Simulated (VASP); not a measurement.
# Cd (P6_3/mmc) in VASP: a series of runs

One crystal, Cd, is run at these levels: PBE+D3(BJ); tasks: single point.

Program: VASP 6.6.1. These are calculated values, not measurements. Logs are shortened: lines on timing, memory, paths and dates and some standing lists are left out, and cuts for length are marked.

### Step 1. The structure

Symmetry: P6_3/mmc, No. 194, hexagonal system. Conventional cell: a = 3.097 Å, b = 3.097 Å, c = 5.073 Å, α = 90.00°, β = 90.00°, γ = 120.00°. Cd (site symmetry -6m2) is surrounded by 12 Cd at 3.10 Å.

The cell was built by a generator and needn't be a form met in nature.

### Step 2. Single point, PBE+D3(BJ)

File INCAR:

```
PREC = Accurate ; ENCUT = 520
EDIFF = 1E-7 ; ISMEAR = -1
SIGMA = 0.1 ; LREAL = F
LASPH = T ; NELM = 80
ALGO = Normal ; ISIF = 2
LWAVE = F ; LCHARG = T
GGA = PE ; IVDW = 12
LELF = T ; LVHAR = T
NBANDS = 19
```

File KPOINTS:

```
regular mesh
0
Gamma
  12 12 6
```

File POSCAR:

```
Cd
1.0
    3.0970000000      0.0000000000      0.0000000000
   -1.5485000000      2.6820806755      0.0000000000
    0.0000000000      0.0000000000      5.0731026985
Cd
2
Direct
    0.0000000000      0.0000000000      0.0000000000
    0.3333333333      0.6666666667      0.5000000000
```

Potentials or basis: VASP PAW PBE potentials, release 64 (Cd).

The run is started by

```sh
$ cat potpaw_PBE.64/Cd/POTCAR > POTCAR
$ mpirun -np 1 vasp_std > vasp.out
```

OUTCAR:

```text
PREC = Accurate
   ENCUT = 520
   EDIFF = 1E-7
   ISMEAR = -1
   LREAL = F
   LASPH = T
   NELM = 80
   ISIF = 2
   GGA = PE
   IVDW = 12
 IVDW          = 12

 ion  position               nearest neighbor table
   1  0.000  0.000  0.000-   2 3.10   2 3.10   2 3.10   2 3.10   2 3.10   2 3.10
   2  0.333  0.667  0.500-   1 3.10   1 3.10   1 3.10   1 3.10   1 3.10   1 3.10

  LATTYP: Found a hexagonal cell.
 ALAT       =     3.0970000000
 C/A-ratio  =     1.6380699705

  Lattice vectors:

 A1 = (   3.0970000000,   0.0000000000,   0.0000000000)
 A2 = (  -1.5485000000,   2.6820806755,   0.0000000000)
 A3 = (   0.0000000000,   0.0000000000,   5.0731026985)

Analysis of symmetry for initial positions (statically):
=====================================================================
 Subroutine PRICEL returns:
 Original cell was already a primitive cell.

 Routine SETGRP: Setting up the symmetry group for a
 hexagonal supercell.

 Subroutine GETGRP returns: Found 24 space group operations
 (whereof 12 operations were pure point group operations)
 out of a pool of 24 trial point group operations.

The static configuration has the point symmetry D_3h.
 The point group associated with its full space group is D_6h.

Analysis of symmetry for dynamics (positions and initial velocities):
=====================================================================
 Subroutine PRICEL returns:
 Original cell was already a primitive cell.

 Routine SETGRP: Setting up the symmetry group for a
 hexagonal supercell.

 Subroutine GETGRP returns: Found 24 space group operations
 (whereof 12 operations were pure point group operations)
 out of a pool of 24 trial point group operations.

The dynamic configuration has the point symmetry D_3h.
 The point group associated with its full space group is D_6h.

 Subroutine INISYM returns: Found 24 space group operations
 (whereof 12 operations are pure point group operations),
 and found     1 'primitive' translations

----------------------------------------------------------------------------------------

                                     Primitive cell

  volume of cell :      42.1392

  direct lattice vectors                    reciprocal lattice vectors
     3.097000000  0.000000000  0.000000000     0.322893122  0.186422431  0.000000000
    -1.548500000  2.682080675  0.000000000     0.000000000  0.372844862  0.000000000
     0.000000000  0.000000000  5.073102698     0.000000000  0.000000000  0.197118028

  length of vectors
     3.097000000  3.097000000  5.073102698     0.372844862  0.372844862  0.197118028

  position of ions in fractional coordinates (direct lattice)
     0.000000000  0.000000000  0.000000000
     0.333333333  0.666666667  0.500000000

  ion indices of the primitive-cell ions
   primitive index   ion index
                 1           1
                 2           2

----------------------------------------------------------------------------------------

 KPOINTS: regular mesh

Automatic generation of k-mesh.
 Grid dimensions read from file:
 generate k-points for:   12   12    6

 Generating k-lattice:

  Cartesian coordinates                     Fractional coordinates (reciprocal lattice)
     0.026907760  0.015535203  0.000000000     0.083333333  0.000000000  0.000000000
     0.000000000  0.031070405  0.000000000     0.000000000  0.083333333  0.000000000
     0.000000000  0.000000000  0.032853005     0.000000000  0.000000000  0.166666667

  Length of vectors
     0.031070405  0.031070405  0.032853005

  Shift w.r.t. Gamma in fractional coordinates (k-lattice)
     0.000000000  0.000000000  0.000000000

 Subroutine IBZKPT returns following result:
 ===========================================

 Found     76 irreducible k-points:

 Following reciprocal coordinates:
            Coordinates               Weight
  0.000000  0.000000  0.000000      1.000000
  0.083333  0.000000  0.000000      6.000000
  0.166667 -0.000000  0.000000      6.000000
  0.250000  0.000000  0.000000      6.000000
  0.333333 -0.000000  0.000000      6.000000
  0.416667  0.000000  0.000000      6.000000
[... 16 lines left out ...]
  0.250000  0.000000  0.166667     12.000000
  0.333333 -0.000000  0.166667     12.000000
 [... further k-points ...]
   k-points           NKPTS =     76   k-points in BZ     NKDIM =     76   number of bands    NBANDS=     19
   number of dos      NEDOS =    301   number of ions     NIONS =      2
   total plane-waves  NPLWV =  23040
   dimension x,y,z NGX =    24 NGY =   24 NGZ =   40
   dimension x,y,z NGXF=    48 NGYF=   48 NGZF=   80
   ions per type =               2
   NGX,Y,Z   is equivalent  to a cutoff of  12.88, 12.88, 13.11 a.u.
   NGXF,Y,Z  is equivalent  to a cutoff of  25.77, 25.77, 26.22 a.u.
 SYSTEM =  unknown system
   PREC   = accura    normal or accurate (medium, high low for compatibility)
   ISTART =      0    job   : 0-new  1-cont  2-samecut
   ICHARG =      2    charge: 1-file 2-atom 10-const
   ISPIN  =      1    spin polarized calculation?
   LNONCOLLINEAR =      F non collinear calculations
   LSORBIT =      F    spin-orbit coupling
   LASPH  =      T    aspherical Exc in radial PAW
   ENCUT  =  520.0 eV  38.22 Ry    6.18 a.u.   5.76  5.76  9.43*2*pi/ulx,y,z
   NELM   =     80;   NELMIN=  2; NELMDL= -5     # of ELM steps
   EDIFF  = 0.1E-06   stopping-criterion for ELM
   LREAL  =      F    real-space projection
   EDIFFG = 0.1E-05   stopping-criterion for IOM
   NSW    =      0    number of steps for IOM
   IBRION =     -1    ionic relax: 0-MD 1-quasi-New 2-CG
   NFREE  =      0    steps in history (QN), initial steepest desc. (CG)
   ISIF   =      2    stress and relaxation
   ISYM   =      2    0-nonsym 1-usesym 2-fastsym
   POTIM  = 0.5000    time-step for ionic-motion
   TEBEG  =    0.0;   TEEND  =   0.0 temperature during run
   PSTRESS=    0.0 pullay stress
   NELECT =      24.0000    total number of electrons
   NUPDOWN=      -1.0000    fix difference up-down
   EMIN   =  10.00;   EMAX   =-10.00  energy-range for DOS
   EFERMI =   0.00;   METHOD = LEGACY
   ISMEAR =    -1;   SIGMA  =   0.10  broadening in eV -4-tet -1-fermi 0-gaus
   EFERMI_NEDOS =   21; number of points for ismear=-14 and -15
   IALGO  =     38    algorithm
   IMIX   =      4    mixing-type and parameters
     AMIX     =   0.40;   BMIX     =  1.00
     AMIX_MAG =   1.60;   BMIX_MAG =  1.00
  volume/ion in A,a.u.               =      21.07       142.18
  Fermi-wavevector in a.u.,A,eV,Ry     =   1.357010  2.564377 25.054800  1.841476
  Thomas-Fermi vector in A             =   2.483965
   LORBIT       =      0    0 simple, 1 ext, 2 COOP (PROOUT), +10 PAW based schemes
   GGA     = PE    functional components
   LHFCALC =     F    Hartree Fock is set to
   AEXX    =    0.0000 exact exchange contribution
   IVDW    =    12    specifies the selected vdW correction
   LEPSILON=     F    determine dielectric tensor
   LRPA    =     F    only Hartree local field effects (RPA)
 non-spin polarized calculation
  energy-cutoff  :      520.00
  volume of cell :       42.14
 maximum number of plane-waves:      1170
 NGX is ok and might be reduce to    24
   NGX = 11   NGY = 11   NGZ = 19

 number of electron      24.0000004 magnetization

 Free energy of the ion-electron system (eV)
  ---------------------------------------------------
  ext. energy  EPLUGINS =         0.00000000
  ---------------------------------------------------
  free energy    TOTEN  =        -1.44321333 eV

  energy without entropy =       -1.41970232  energy(sigma->0) =       -1.43145782

 E-fermi :   3.2310     XC(G=0): -11.1787

 val. band max:        3.2210156502   @ k =   0.2500   0.0833   0.0000
 cond. band min:       3.2531452065   @ k =   0.4167   0.1667   0.5000
 fundamental gap:      0.0321295563
 Fermi energy:         3.2309584758

 k-point     1 :       0.0000    0.0000    0.0000
  band No.  band energies     occupation
      1      -6.7003      2.00000
      2      -6.1616      2.00000
      3      -6.0916      2.00000
      4      -6.0916      2.00000
      5      -5.9911      2.00000
      6      -5.9911      2.00000
[... 11 lines left out ...]
     18      17.9285      0.00000
     19      17.9289      0.00000

 k-point     2 :       0.0833    0.0000    0.0000
  band No.  band energies     occupation
      1      -6.6510      2.00000
      2      -6.1999      2.00000
      3      -6.0522      2.00000
      4      -6.0390      2.00000
      5      -6.0143      2.00000
      6      -5.9430      2.00000
[... 11 lines left out ...]
     18      18.5098      0.00000
     19      19.0607      0.00000

 k-point     3 :       0.1667   -0.0000    0.0000
  band No.  band energies     occupation
      1      -6.5644      2.00000
      2      -6.2511      2.00000
      3      -6.0862      2.00000
      4      -5.9861      2.00000
      5      -5.9504      2.00000
      6      -5.9147      2.00000
[... 11 lines left out ...]
     18      16.8234      0.00000
     19      18.5337      0.00000

 k-point     4 :       0.2500    0.0000    0.0000
  band No.  band energies     occupation
      1      -6.5966      2.00000
      2      -6.2879      2.00000
      3      -6.1873      2.00000
      4      -6.0639      2.00000
      5      -5.9947      2.00000
      6      -5.8134      2.00000
[... 407 lines left out ...]
     18      16.3430      0.00000
     19      17.9345      0.00000

 k-point    23 :       0.2500    0.0000    0.1667
  band No.  band energies     occupation
      1      -6.5723      2.00000
      2      -6.3459      2.00000
      3      -6.1855      2.00000
      4      -6.0600      2.00000
      5      -5.9733      2.00000
      6      -5.8726      2.00000
[... 11 lines left out ...]
     18      15.7127      0.00000
     19      17.0058      0.00000

 k-point    24 :       0.3333   -0.0000    0.1667
  band No.  band energies     occupation
      1      -6.6761      2.00000
      2      -6.5180      2.00000
      3      -6.2877      2.00000
      4      -6.0257      2.00000
      5      -6.0211      2.00000
      6      -5.8689      2.00000
[... 11 lines left out ...]
     18      14.7677      0.00000
     19      16.0102      0.00000

 [... further k-points ...]

------------------------ aborting loop because EDIFF is reached ----------------------------------------

 Edisp (eV)   -0.90787

 E8    (eV) :    -0.4025

  FORCE on cell =-STRESS in cart. coord.  units (eV):
  Direction    XX          YY          ZZ          XY          YZ          ZX
  --------------------------------------------------------------------------------------
  -------------------------------------------------------------------------------------
  Total       0.18099     0.18099     0.06953     0.00000     0.00000    -0.00000
  in kB       6.88146     6.88146     2.64370     0.00000     0.00000    -0.00000
  external pressure =        5.47 kB  Pullay stress =        0.00 kB

 VOLUME and BASIS-vectors are now :
 -----------------------------------------------------------------------------
  energy-cutoff  :      520.00
  volume of cell :       42.14
      direct lattice vectors                 reciprocal lattice vectors
     3.097000000  0.000000000  0.000000000     0.322893122  0.186422431  0.000000000
    -1.548500000  2.682080675  0.000000000     0.000000000  0.372844862  0.000000000
     0.000000000  0.000000000  5.073102698     0.000000000  0.000000000  0.197118028

 POSITION                                       TOTAL-FORCE (eV/Angst)
 -----------------------------------------------------------------------------------
      0.00000      0.00000      0.00000         0.000000     -0.000000      0.000000
     -0.00000      1.78805      2.53655         0.000000      0.000000      0.000000
 -----------------------------------------------------------------------------------
    total drift:                                0.000000     -0.000000     -0.000000

  FREE ENERGIE OF THE ION-ELECTRON SYSTEM (eV)
  ---------------------------------------------------
  free  energy   TOTEN  =        -2.3510801470 eV

  energy  without entropy=       -2.3275691354  energy(sigma->0) =       -2.33932464
```

Wall time 39 s (1 thread of AMD EPYC 7R13 (Zen 3), shared host); peak memory 0.17 GiB.

Results:

| Item | Value |
| --- | --- |
| Free energy | -2.3511 eV |
| Pressure | 0.5 GPa |
| Band gap on the k mesh | none (metal or under the smearing width) |
| Dispersion energy per atom | -0.454 eV |

Stress tensor (GPa, compression positive):
```
0.69 0.00 0.00
0.00 0.69 0.00
0.00 0.00 0.26
```

Caveat: pairwise dispersion overbinds metals, which lowers pressure and volume.

### Step 3. Single point, PBE+D3(BJ)

This run uses another cell than the first one, of 23.31 Å³/atom, 1.106 times its volume.

File INCAR:

```
SYSTEM = Cd
ALGO = Normal ; EDIFF = 1E-6
ENCUT = 520 ; GGA = PE
ISIF = 2 ; ISMEAR = -1
IVDW = 12 ; LASPH = .TRUE.
LCHARG = .FALSE. ; LREAL = .FALSE.
LWAVE = .FALSE. ; NBANDS = 19
NELM = 60 ; PREC = Accurate
SIGMA = 0.1
```

File KPOINTS:

```
k-points
0
G
  12 12 6
  0 0 0
```

Changes to POSCAR since step 2:

```diff
@@ -4,3 +4,3 @@
    -1.5485000000      2.6820806755      0.0000000000
-    0.0000000000      0.0000000000      5.0731026985
+    0.0000000000      0.0000000000      5.6117722772
 Cd
```

Potentials or basis: VASP PAW PBE potentials, release 64 (Cd).

The run is started by

```sh
$ cat potpaw_PBE.64/Cd/POTCAR > POTCAR
$ mpirun -np 1 vasp_std > vasp.out
```

Wall time 41 s (1 thread of AMD EPYC 7R13 (Zen 3), shared host); peak memory 0.17 GiB.

The run converged. Its results:

```
Free energy                : -2.3052 eV
Pressure                   : -3.4 GPa
Band gap on the k mesh     : none (metal or under the smearing width)
Dispersion energy per atom : -0.410 eV
```

Stress tensor (GPa, compression positive):
```
-4.09  0.00  0.00
 0.00 -4.09  0.00
 0.00  0.00 -2.08
```

Levels at points of the mesh, in eV from the Fermi level:
```tsv
k point	band 8	band 9	band 10	band 11	band 12	band 13	band 14	band 15	band 16	band 17
(0.00, 0.00, 0.00)	-8.72	-8.46	-8.46	-8.42	-2.71	-2.62	11.08	13.36	13.36	13.72
(0.50, 0.00, 0.00)	-8.46	-8.28	-8.25	-2.30	-2.06	2.01	2.88	2.92	5.06	7.54
(0.00, 0.00, 0.50)	-8.57	-8.57	-8.57	-6.96	-6.96	4.07	4.07	14.04	14.04	14.33
(0.50, 0.00, 0.50)	-8.45	-8.26	-8.26	-1.44	-1.44	-0.27	-0.27	8.08	8.08	9.15
```

Caveat: pairwise dispersion overbinds metals, which lowers pressure and volume.
